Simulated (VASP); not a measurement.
Data:

```yaml
crystal:
  lattice:
    - [0.00000, 2.07727, 2.08765]
    - [2.08765, 0.00000, 2.08765]
    - [2.08765, 2.07727, 0.00000]
  atoms:
    - { symbol: Au, position: [0.00000, 0.00000, 0.00000] }
```

These are PBE GGA, VASP's PBE PAW potentials (set 64) (plane waves; VASP) values and carry that method's errors. Run with 480 eV cut-off, 14×14×14 Γ-centred mesh, first-order Methfessel-Paxton smearing of 0.10 eV, potentials Au.

**Question.** Give the stress tensor in GPa (positive for a compressed cell).

**Answer.** 
```
-1.40   0.00   0.00
 0.00  -1.20   0.00
 0.00   0.00  -1.40
```
The pressure is its mean diagonal, -1.33 GPa.

The compound is Au in the fcc structure. This cell was strained or had an atom moved on purpose.
